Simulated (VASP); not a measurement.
These are PBEsol GGA, VASP's PBE PAW potentials (set 64) (plane waves; VASP) values and carry that method's errors.

VASP input:

POSCAR:
```
CdS
1.0
  0.0000000000   2.9132300778   2.9132300778
  2.9132300778   0.0000000000   2.9132300778
  2.9132300778   2.9132300778   0.0000000000
Cd S
1 1
Direct
  0.0000000000   0.0000000000   0.0000000000
  0.2500000000   0.2500000000   0.2500000000
```

File KPOINTS:
```
Regular mesh
0
Gamma
8 8 8
0 0 0
```

**INCAR**
```
ALGO = Normal
EDIFF = 1E-6
EDIFFG = -0.02
ENCUT = 500
GGA = PS
IBRION = 2
ISIF = 3
ISMEAR = 0
LASPH = .TRUE.
LCHARG = .FALSE.
LMAXMIX = 4
LREAL = .FALSE.
LWAVE = .FALSE.
NELM = 100
NSW = 40
PREC = Accurate
SIGMA = 0.05
SYSTEM = CdS
```

POTCAR, in this order: Cd S (PBE.64 set). Program: vasp_std.

Output

**OUTCAR**
```
 ion  position               nearest neighbor table
   1  0.000  0.000  0.000-   2 2.52   2 2.52   2 2.52   2 2.52
   2  0.250  0.250  0.250-   1 2.52   1 2.52   1 2.52   1 2.52
  LATTYP: Found a face centered cubic cell.
 ALAT       =     5.8264601556
 Subroutine PRICEL returns:
 Original cell was already a primitive cell.
 Subroutine GETGRP returns: Found 24 space group operations
The static configuration has the point symmetry T_d .
The dynamic configuration has the point symmetry T_d .
 Subroutine INISYM returns: Found 24 space group operations
 Subroutine IBZKPT returns following result:
 Found     29 irreducible k-points:

 Following reciprocal coordinates:
            Coordinates               Weight
  0.000000  0.000000  0.000000      1.000000
  0.125000  0.000000  0.000000      8.000000
  0.250000  0.000000  0.000000      8.000000
  0.375000  0.000000  0.000000      8.000000
  0.500000  0.000000  0.000000      4.000000
  0.125000  0.125000  0.000000      6.000000
  0.250000  0.125000  0.000000     24.000000
  0.375000  0.125000  0.000000     24.000000
  0.500000  0.125000  0.000000     24.000000
 -0.375000  0.125000  0.000000     24.000000
 -0.250000  0.125000  0.000000     24.000000
 -0.125000  0.125000  0.000000     12.000000
  0.250000  0.250000  0.000000      6.000000
  0.375000  0.250000  0.000000     24.000000
  0.500000  0.250000  0.000000     24.000000
 -0.375000  0.250000  0.000000     24.000000
 -0.250000  0.250000  0.000000     12.000000
  0.375000  0.375000  0.000000      6.000000
  0.500000  0.375000  0.000000     24.000000
 -0.375000  0.375000  0.000000     12.000000
  0.500000  0.500000  0.000000      3.000000
  0.375000  0.250000  0.125000     24.000000
  0.500000  0.250000  0.125000     48.000000
 -0.375000  0.250000  0.125000     24.000000
  0.500000  0.375000  0.125000     24.000000
 -0.375000  0.375000  0.125000     48.000000
 -0.250000  0.375000  0.125000     24.000000
 -0.375000  0.500000  0.125000     12.000000
 -0.250000  0.500000  0.250000      6.000000
   k-points           NKPTS =     29   k-points in BZ     NKDIM =     29   number of bands    NBANDS=     13
   number of dos      NEDOS =    301   number of ions     NIONS =      2
   total plane-waves  NPLWV =  27000
   dimension x,y,z NGX =    30 NGY =   30 NGZ =   30
   dimension x,y,z NGXF=    60 NGYF=   60 NGZF=   60
   ions per type =               1   1
   PREC   = accura    normal or accurate (medium, high low for compatibility)
   ISTART =      0    job   : 0-new  1-cont  2-samecut
   ICHARG =      2    charge: 1-file 2-atom 10-const
   ISPIN  =      1    spin polarized calculation?
   LNONCOLLINEAR =      F non collinear calculations
   LSORBIT =      F    spin-orbit coupling
   INIWAV =      1    electr: 0-lowe 1-rand  2-diag
   ENCUT  =  500.0 eV  36.75 Ry    6.06 a.u.   7.51  7.51  7.51*2*pi/ulx,y,z
   NELM   =    100;   NELMIN=  2; NELMDL= -5     # of ELM steps
   EDIFF  = 0.1E-05   stopping-criterion for ELM
   LREAL  =      F    real-space projection
   NLSPLINE    = F    spline interpolate recip. space projectors
   LMAXMIX     =    4 max onsite mixed and CHGCAR
   VOSKOWN=      0    Vosko Wilk Nusair interpolation
   EDIFFG = -.2E-01   stopping-criterion for IOM
   NSW    =     40    number of steps for IOM
   NBLOCK =      1;   KBLOCK =     40    inner block; outer block
   IBRION =      2    ionic relax: 0-MD 1-quasi-New 2-CG
   NFREE  =      1    steps in history (QN), initial steepest desc. (CG)
   ISIF   =      3    stress and relaxation
   ISYM   =      2    0-nonsym 1-usesym 2-fastsym
   TEIN   =    0.0    initial temperature
   TEBEG  =    0.0;   TEEND  =   0.0 temperature during run
   SMASS  =  -3.00    Nose mass-parameter (am)
...
```

OSZICAR:
```
       N       E                     dE             d eps       ncg     rms          rms(c)
DAV:   1     0.103767849803E+03    0.10377E+03   -0.91690E+03   778   0.123E+03
DAV:   2    -0.263120265593E+01   -0.10640E+03   -0.10154E+03   864   0.289E+02
DAV:   3    -0.727860690753E+01   -0.46474E+01   -0.46339E+01   889   0.624E+01
DAV:   4    -0.731191560212E+01   -0.33309E-01   -0.33305E-01   834   0.534E+00
DAV:   5    -0.731239364137E+01   -0.47804E-03   -0.47803E-03   909   0.619E-01    0.816E+00
DAV:   6    -0.683559644038E+01    0.47680E+00   -0.99504E-01  1111   0.150E+01    0.642E+00
DAV:   7    -0.681576493447E+01    0.19832E-01   -0.18108E-01   779   0.355E+00    0.308E+00
DAV:   8    -0.681342169438E+01    0.23432E-02   -0.19928E-02   799   0.216E+00    0.262E-01
DAV:   9    -0.681309600588E+01    0.32569E-03   -0.30128E-03   869   0.942E-01    0.608E-02
DAV:  10    -0.681313596524E+01   -0.39959E-04   -0.26106E-04   794   0.218E-01    0.642E-02
DAV:  11    -0.681316421430E+01   -0.28249E-04   -0.46572E-05   820   0.783E-02    0.344E-02
DAV:  12    -0.681317143698E+01   -0.72227E-05   -0.30441E-05   774   0.638E-02    0.829E-03
DAV:  13    -0.681317135954E+01    0.77440E-07   -0.28539E-06   879   0.199E-02
   1 F= -.68131714E+01 E0= -.68131714E+01  d E =-.681317E+01
       N       E                     dE             d eps       ncg     rms          rms(c)
DAV:   1    -0.682251910428E+01   -0.93477E-02   -0.18679E-01   819   0.603E+00    0.722E-01
DAV:   2    -0.681433234100E+01    0.81868E-02   -0.20354E-02   829   0.236E+00    0.264E-01
DAV:   3    -0.681349224303E+01    0.84010E-03   -0.23741E-03   804   0.598E-01    0.220E-01
DAV:   4    -0.681340135728E+01    0.90886E-04   -0.13669E-04   764   0.133E-01    0.431E-02
DAV:   5    -0.681339108046E+01    0.10277E-04   -0.28150E-05   944   0.879E-02    0.118E-02
DAV:   6    -0.681339090397E+01    0.17649E-06   -0.38282E-06   759   0.267E-02
   2 F= -.68133909E+01 E0= -.68133909E+01  d E =-.219544E-03
```

File OUTCAR:
```
------------------------ aborting loop because EDIFF is reached ----------------------------------------
  FORCE on cell =-STRESS in cart. coord.  units (eV):
  Direction    XX          YY          ZZ          XY          YZ          ZX
  --------------------------------------------------------------------------------------
  Total       -0.0384584     -0.0384584     -0.0384584      0.0000000      0.0000000      0.0000000
  in kB       -1.2369826     -1.2369826     -1.2369826      0.0000000      0.0000000      0.0000000
  external PRESSURE =      -1.2369826 kB  Pullay stress =       0.0000000 kB
  volume of cell :       49.81
      direct lattice vectors                 reciprocal lattice vectors
     0.000000000  2.920357215  2.920357215    -0.171211932  0.171211932  0.171211932
     2.920357215 -0.000000000  2.920357215     0.171211932 -0.171211932  0.171211932
     2.920357215  2.920357215 -0.000000000     0.171211932  0.171211932 -0.171211932
  FREE ENERGIE OF THE ION-ELECTRON SYSTEM (eV)
  ---------------------------------------------------
  free  energy   TOTEN  =        -6.8133909040 eV

  energy  without entropy=       -6.8133909040  energy(sigma->0) =       -6.81339090

 reached required accuracy - stopping structural energy minimisation
```
(Selected blocks of OUTCAR.)

File CONTCAR:
```
CdS
   1.00000000000000
     0.0000000000000000    2.9203572147200227    2.9203572147200227
     2.9203572147200227   -0.0000000000000000    2.9203572147200227
     2.9203572147200227    2.9203572147200227   -0.0000000000000000
  Cd              S
     1     1
Direct
     0.0000000000000000    1.0000000000000000    1.0000000000000000
     0.2500000000000000    0.2500000000000000    0.2500000000000000
```

File OUTCAR:
```
 val. band max:        1.1776420729   @ k =   0.0000   0.0000   0.0000

 cond. band min:       2.1775566216   @ k =   0.0000   0.0000   0.0000


 Fermi energy:         1.4205658504

 k-point     1 :       0.0000    0.0000    0.0000
  band No.  band energies     occupation
      1     -11.1825      2.00000
      2      -6.5364      2.00000
      3      -6.5364      2.00000
      4      -6.5364      2.00000
      5      -6.0536      2.00000
      6      -6.0536      2.00000
      7       1.1776      2.00000
      8       1.1776      2.00000
      9       1.1776      2.00000
     10       2.1776      0.00000
     11       7.6235      0.00000
     12       7.6235      0.00000
     13       7.6235      0.00000

 k-point     2 :       0.1250    0.0000    0.0000
  band No.  band energies     occupation
      1     -11.1193      2.00000
      2      -6.5138      2.00000
      3      -6.5138      2.00000
      4      -6.4842      2.00000
      5      -6.0548      2.00000
      6      -6.0548      2.00000
      7       0.1178      2.00000
      8       1.0540      2.00000
      9       1.0540      2.00000
     10       3.0466      0.00000
     11       7.3521      0.00000
     12       7.8242      0.00000
     13       7.8242      0.00000

 k-point     3 :       0.2500    0.0000    0.0000
  band No.  band energies     occupation
      1     -10.9654      2.00000
      2      -6.4649      2.00000
      3      -6.4649      2.00000
      4      -6.2942      2.00000
      5      -6.0496      2.00000
      6      -6.0496      2.00000
      7      -1.3584      2.00000
      8       0.7763      2.00000
      9       0.7763      2.00000
     10       3.8379      0.00000
     11       7.3494      0.00000
     12       8.1310      0.00000
     13       8.1310      0.00000

 k-point     4 :       0.3750    0.0000    0.0000
  band No.  band energies     occupation
      1     -10.8113      2.00000
      2      -6.4273      2.00000
      3      -6.4273      2.00000
...
```

The compound is CdS in the zinc blende structure, a metastable form; wurtzite is the usual one. This run relaxes it. Symmetry was kept, so distortions that lower it aren't found.
